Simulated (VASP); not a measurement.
# ZnSe (P1) in VASP: single point with PBEsol

Aim: the single point of ZnSe with PBEsol.

All numbers are computed with VASP 6.6.1; they aren't measurements. Logs are shortened: lines on timing, memory, paths and dates and some standing lists are left out, and cuts for length are marked.

### Step 1. The cell of the first run

The typed cell holds 16 atoms: a = 7.520 Å, b = 7.520 Å, c = 7.520 Å, α = 60.00°, β = 60.00°, γ = 60.00°.

### Step 2. Single point, PBEsol

The input, INCAR:

```
ALGO = Normal ; EDIFF = 1E-7
ENCUT = 520 ; GGA = PS
ISIF = 2 ; ISMEAR = -1
LASPH = T ; LCHARG = T
LELF = T ; LREAL = Auto
LVHAR = T ; LWAVE = F
NBANDS = 86 ; NELM = 80
PREC = Accurate ; SIGMA = 0.02
```

The input, KPOINTS:

```
k-points
0
Gamma
  2 2 2
```

The input, POSCAR:

```
ZnSe
1.0
    0.0000000000      5.3175155810      5.3175155810
    5.3175155810      0.0000000000      5.3175155810
    5.3175155810      5.3175155810      0.0000000000
Zn Se
8 8
Direct
    0.0108562916     -0.0229232050      0.0003600366
    0.0020534966      0.0072482157      0.5002634143
   -0.0012241619      0.5189730915     -0.0125520084
   -0.0062346785      0.4999436221      0.5070172262
    0.4881832428      0.0213217993     -0.0026132505
    0.4843134845     -0.0118206518      0.5287977923
    0.5192482200      0.4846140008      0.0123609417
    0.4969735320      0.4948362558      0.5007815134
    0.2322339222      0.2728154677      0.2164457222
    0.2532849184      0.2351166595      0.7439302132
    0.2388512983      0.7385006100      0.2574131621
    0.2765026219      0.7285750161      0.7436690950
    0.7420705102      0.2369722252      0.2834283186
    0.7643243237      0.2686503647      0.7460558299
    0.7408994746      0.7812119093      0.2387102549
    0.7547366696      0.7449552220      0.7616998838
```

Potentials or basis: VASP PAW PBE potentials, release 64 (Zn, Se).

On the command line:

```
> cat potpaw_PBE.64/Zn/POTCAR potpaw_PBE.64/Se/POTCAR > POTCAR
> mpirun -np 1 vasp_std > vasp.out
```

OUTCAR:

```text
EDIFF = 1E-7
   ENCUT = 520
   GGA = PS
   ISIF = 2
   ISMEAR = -1
   LASPH = T
   LREAL = Auto
   NELM = 80
   PREC = Accurate

 ion  position               nearest neighbor table
   1  0.011  0.977  0.000-  15 2.49  11 2.58  10 2.66  14 2.68  12 2.69  13 2.89
   2  0.002  0.007  0.500-  13 2.54   9 2.65  14 2.70  16 2.71  11 2.73  12 2.76
   3  0.999  0.519  0.987-   9 2.46  16 2.50  12 2.60  15 2.73  10 2.81  13 2.87
   4  0.994  0.500  0.507-  14 2.45  11 2.57  10 2.64  16 2.66   9 2.77  15 2.78
   5  0.488  0.021  0.997-   9 2.51  10 2.61  15 2.63  16 2.73  14 2.79  11 2.83
   6  0.484  0.988  0.529-  10 2.46  12 2.50  15 2.66  16 2.68  13 2.69
   7  0.519  0.485  0.012-  14 2.57  13 2.63  16 2.64  11 2.66   9 2.69  12 2.72
   8  0.497  0.495  0.501-  13 2.53  12 2.54  11 2.67  10 2.68  14 2.74  15 2.82
   9  0.232  0.273  0.216-   3 2.46   5 2.51   2 2.65   7 2.69   4 2.77
  10  0.253  0.235  0.744-   6 2.46   5 2.61   4 2.64   1 2.66   8 2.68   3 2.81
  11  0.239  0.739  0.257-   4 2.57   1 2.58   7 2.66   8 2.67   2 2.73   5 2.83
  12  0.277  0.729  0.744-   6 2.50   8 2.54   3 2.60   1 2.69   7 2.72   2 2.76
  13  0.742  0.237  0.283-   8 2.53   2 2.54   7 2.63   6 2.69   3 2.87   1 2.89
  14  0.764  0.269  0.746-   4 2.45   7 2.57   1 2.68   2 2.70   8 2.74   5 2.79
  15  0.741  0.781  0.239-   1 2.49   5 2.63   6 2.66   3 2.73   4 2.78   8 2.82
  16  0.755  0.745  0.762-   3 2.50   7 2.64   4 2.66   6 2.68   2 2.71   5 2.73

  LATTYP: Found a face centered cubic cell.
 ALAT       =    10.6350311620

  Lattice vectors:

 A1 = (   0.0000000000,   5.3175155810,   5.3175155810)
 A2 = (   5.3175155810,   0.0000000000,   5.3175155810)
 A3 = (   5.3175155810,   5.3175155810,   0.0000000000)

Analysis of symmetry for initial positions (statically):
=====================================================================
 Subroutine PRICEL returns:
 Original cell was already a primitive cell.

 Routine SETGRP: Setting up the symmetry group for a
 face centered cubic supercell.

 Subroutine GETGRP returns: Found  1 space group operations
 (whereof  1 operations were pure point group operations)
 out of a pool of 48 trial point group operations.

The static configuration has the point symmetry C_1 .

Analysis of symmetry for dynamics (positions and initial velocities):
=====================================================================
 Subroutine PRICEL returns:
 Original cell was already a primitive cell.

 Routine SETGRP: Setting up the symmetry group for a
 face centered cubic supercell.

 Subroutine GETGRP returns: Found  1 space group operations
 (whereof  1 operations were pure point group operations)
 out of a pool of 48 trial point group operations.

The dynamic configuration has the point symmetry C_1 .

 Subroutine INISYM returns: Found  1 space group operations
 (whereof  1 operations are pure point group operations),
 and found     1 'primitive' translations

----------------------------------------------------------------------------------------

                                     Primitive cell

  volume of cell :     300.7158

  direct lattice vectors                    reciprocal lattice vectors
     0.000000000  5.317515581  5.317515581    -0.094028874  0.094028874  0.094028874
     5.317515581  0.000000000  5.317515581     0.094028874 -0.094028874  0.094028874
     5.317515581  5.317515581  0.000000000     0.094028874  0.094028874 -0.094028874

  length of vectors
     7.520102653  7.520102653  7.520102653     0.162862786  0.162862786  0.162862786

  position of ions in fractional coordinates (direct lattice)
     0.010856292  0.977076795  0.000360037
     0.002053497  0.007248216  0.500263414
     0.998775838  0.518973092  0.987447992
     0.993765321  0.499943622  0.507017226
     0.488183243  0.021321799  0.997386750
     0.484313484  0.988179348  0.528797792
[... 8 lines left out ...]
     0.740899475  0.781211909  0.238710255
     0.754736670  0.744955222  0.761699884

  ion indices of the primitive-cell ions
   primitive index   ion index
                 1           1
                 2           2
                 3           3
                 4           4
                 5           5
                 6           6
[... 8 lines left out ...]
                15          15
                16          16

----------------------------------------------------------------------------------------

 KPOINTS: k-points

Automatic generation of k-mesh.
 Grid dimensions read from file:
 generate k-points for:    2    2    2

 Generating k-lattice:

  Cartesian coordinates                     Fractional coordinates (reciprocal lattice)
    -0.047014437  0.047014437  0.047014437     0.500000000  0.000000000  0.000000000
     0.047014437 -0.047014437  0.047014437     0.000000000  0.500000000  0.000000000
     0.047014437  0.047014437 -0.047014437     0.000000000  0.000000000  0.500000000

  Length of vectors
     0.081431393  0.081431393  0.081431393

  Shift w.r.t. Gamma in fractional coordinates (k-lattice)
     0.000000000  0.000000000  0.000000000

 Subroutine IBZKPT returns following result:
 ===========================================

 Found      8 irreducible k-points:

 Following reciprocal coordinates:
            Coordinates               Weight
  0.000000  0.000000  0.000000      1.000000
  0.500000  0.000000  0.000000      1.000000
  0.000000  0.500000  0.000000      1.000000
  0.000000  0.000000  0.500000      1.000000
  0.500000  0.500000  0.500000      1.000000
  0.500000  0.500000  0.000000      1.000000
  0.000000  0.500000  0.500000      1.000000
  0.500000  0.000000  0.500000      1.000000
   k-points           NKPTS =      8   k-points in BZ     NKDIM =      8   number of bands    NBANDS=     86
   number of dos      NEDOS =    301   number of ions     NIONS =     16
   total plane-waves  NPLWV = 175616
   dimension x,y,z NGX =    56 NGY =   56 NGZ =   56
   dimension x,y,z NGXF=   112 NGYF=  112 NGZF=  112
   ions per type =               8   8
   NGX,Y,Z   is equivalent  to a cutoff of  12.38, 12.38, 12.38 a.u.
   NGXF,Y,Z  is equivalent  to a cutoff of  24.76, 24.76, 24.76 a.u.
 SYSTEM =  unknown system
   PREC   = accura    normal or accurate (medium, high low for compatibility)
   ISTART =      0    job   : 0-new  1-cont  2-samecut
   ICHARG =      2    charge: 1-file 2-atom 10-const
   ISPIN  =      1    spin polarized calculation?
   LNONCOLLINEAR =      F non collinear calculations
   LSORBIT =      F    spin-orbit coupling
   LASPH  =      T    aspherical Exc in radial PAW
   ENCUT  =  520.0 eV  38.22 Ry    6.18 a.u.  13.98 13.98 13.98*2*pi/ulx,y,z
   NELM   =     80;   NELMIN=  2; NELMDL= -5     # of ELM steps
   EDIFF  = 0.1E-06   stopping-criterion for ELM
   LREAL  =      T    real-space projection
   EDIFFG = 0.1E-05   stopping-criterion for IOM
   NSW    =      0    number of steps for IOM
   IBRION =     -1    ionic relax: 0-MD 1-quasi-New 2-CG
   NFREE  =      0    steps in history (QN), initial steepest desc. (CG)
   ISIF   =      2    stress and relaxation
   ISYM   =      2    0-nonsym 1-usesym 2-fastsym
   POTIM  = 0.5000    time-step for ionic-motion
   TEBEG  =    0.0;   TEEND  =   0.0 temperature during run
   PSTRESS=    0.0 pullay stress
   NELECT =     144.0000    total number of electrons
   NUPDOWN=      -1.0000    fix difference up-down
   EMIN   =  10.00;   EMAX   =-10.00  energy-range for DOS
   EFERMI =   0.00;   METHOD = LEGACY
   ISMEAR =    -1;   SIGMA  =   0.02  broadening in eV -4-tet -1-fermi 0-gaus
   EFERMI_NEDOS =   21; number of points for ismear=-14 and -15
   IALGO  =     38    algorithm
   IMIX   =      4    mixing-type and parameters
     AMIX     =   0.40;   BMIX     =  1.00
     AMIX_MAG =   1.60;   BMIX_MAG =  1.00
  volume/ion in A,a.u.               =      18.79       126.83
  Fermi-wavevector in a.u.,A,eV,Ry     =   1.280787  2.420336 22.319204  1.640415
  Thomas-Fermi vector in A             =   2.413195
   LORBIT       =      0    0 simple, 1 ext, 2 COOP (PROOUT), +10 PAW based schemes
   GGA     = PS    functional components
   LHFCALC =     F    Hartree Fock is set to
   AEXX    =    0.0000 exact exchange contribution
   IVDW    =     0    specifies the selected vdW correction
   LEPSILON=     F    determine dielectric tensor
   LRPA    =     F    only Hartree local field effects (RPA)
 non-spin polarized calculation
  energy-cutoff  :      520.00
  volume of cell :      300.72
 maximum number of plane-waves:      8144
 NGX is ok and might be reduce to    56
   NGX = 27   NGY = 27   NGZ = 27

 number of electron     144.0000010 magnetization

 Free energy of the ion-electron system (eV)
  ---------------------------------------------------
  ext. energy  EPLUGINS =         0.00000000
  ---------------------------------------------------
  free energy    TOTEN  =       -49.05974484 eV

  energy without entropy =      -49.05772160  energy(sigma->0) =      -49.05873322

 E-fermi :   3.2830     XC(G=0): -10.6879

 val. band max:        3.2021498635   @ k =   0.0000   0.0000   0.0000
 cond. band min:       3.3460150343   @ k =   0.0000   0.0000   0.0000
 fundamental gap:      0.1438651709
 Fermi energy:         3.2829706864

 k-point     1 :       0.0000    0.0000    0.0000
  band No.  band energies     occupation
      1     -10.7830      2.00000
      2      -9.3754      2.00000
      3      -9.3173      2.00000
      4      -9.2961      2.00000
      5      -9.2725      2.00000
      6      -9.1166      2.00000
[... 76 lines left out ...]
     83       8.0059      0.00000
     84       8.1210      0.00000

 k-point     2 :       0.5000    0.0000    0.0000
  band No.  band energies     occupation
      1     -10.2262      2.00000
      2     -10.1170      2.00000
      3      -9.4075      2.00000
      4      -9.3039      2.00000
      5      -9.2061      2.00000
      6      -9.1766      2.00000
[... 511 lines left out ...]
     83       8.8301      0.00000
     84       8.8627      0.00000

 k-point     8 :       0.5000    0.0000    0.5000
  band No.  band energies     occupation
      1     -10.0947      2.00000
      2      -9.9448      2.00000
      3      -9.4931      2.00000
      4      -9.4627      2.00000
      5      -9.4142      2.00000
      6      -9.3809      2.00000
[... 76 lines left out ...]
     83       8.7893      0.00000
     84       8.8884      0.00000
 [bands above 84 left out]

------------------------ aborting loop because EDIFF is reached ----------------------------------------

  FORCE on cell =-STRESS in cart. coord.  units (eV):
  Direction    XX          YY          ZZ          XY          YZ          ZX
  --------------------------------------------------------------------------------------
  -------------------------------------------------------------------------------------
  Total        0.2688674      0.2756953      0.4748137      0.4640676     -0.1999849      0.4257598
  in kB        1.4324928      1.4688710      2.5297497      2.4724957     -1.0654952      2.2683960
  external PRESSURE =       1.8103711 kB  Pullay stress =       0.0000000 kB

 VOLUME and BASIS-vectors are now :
 -----------------------------------------------------------------------------
  energy-cutoff  :      520.00
  volume of cell :      300.72
      direct lattice vectors                 reciprocal lattice vectors
     0.000000000  5.317515581  5.317515581    -0.094028874  0.094028874  0.094028874
     5.317515581  0.000000000  5.317515581     0.094028874 -0.094028874  0.094028874
     5.317515581  5.317515581  0.000000000     0.094028874  0.094028874 -0.094028874

 POSITION                                       TOTAL-FORCE (eV/Angst)
 -----------------------------------------------------------------------------------
      5.19754      0.05964      5.25335         0.193308     -0.125908      0.212730
      2.69870      2.67108      0.04946        -0.090597      0.186851      0.002449
      8.01042     10.56178      8.07065         0.177074     -0.080359     -0.329172
      5.35453      7.98043      7.94282         0.045406     -0.119025      0.382975
      5.41700      7.89954      2.70930        -0.240996      0.176772     -0.061094
      8.06655      5.38723      7.83000        -0.419551     -0.043757      0.506330
[... 8 lines left out ...]
      5.42345      5.20909      8.09385         0.138550     -0.309291     -0.141765
      8.01166      8.06368      7.97464         0.345588      0.470257      0.153655
 -----------------------------------------------------------------------------------
    total drift:                                0.004110     -0.010854      0.002340

  FREE ENERGIE OF THE ION-ELECTRON SYSTEM (eV)
  ---------------------------------------------------
  free  energy   TOTEN  =       -49.0597448362 eV

  energy  without entropy=      -49.0577215984  energy(sigma->0) =      -49.05873322
```

Run time: 8.8 min. Hardware: 1 thread of Intel Xeon Platinum 8259CL at 2.50GHz (Skylake/Cascade Lake), shared host; peak memory 0.49 GiB.

What came out:

```yaml
Free_energy: -49.0597 eV
Pressure: 0.2 GPa
Largest_force: 0.659 eV/Å
Band_gap_on_the_k_mesh: 0.14 eV
```

Forces in eV/Å, atoms in the order of the input:
```
Zn   0.193 -0.126  0.213
Zn  -0.091  0.187  0.002
Zn   0.177 -0.080 -0.329
Zn   0.045 -0.119  0.383
Zn  -0.241  0.177 -0.061
Zn  -0.420 -0.044  0.506
Zn   0.159 -0.010 -0.057
Zn  -0.168  0.091  0.056
Se   0.032  0.190 -0.142
Se   0.056  0.278 -0.326
Se  -0.098  0.068 -0.151
Se  -0.129 -0.556  0.172
Se   0.288 -0.349 -0.086
Se  -0.288  0.132 -0.194
Se   0.139 -0.309 -0.142
Se   0.346  0.470  0.154
```

Caveat: the k points lie up to 0.51 Å⁻¹ apart; the atoms stand as in a frame of molecular dynamics; the PAW data sets were made with another functional, which shifts forces and pressure a little.
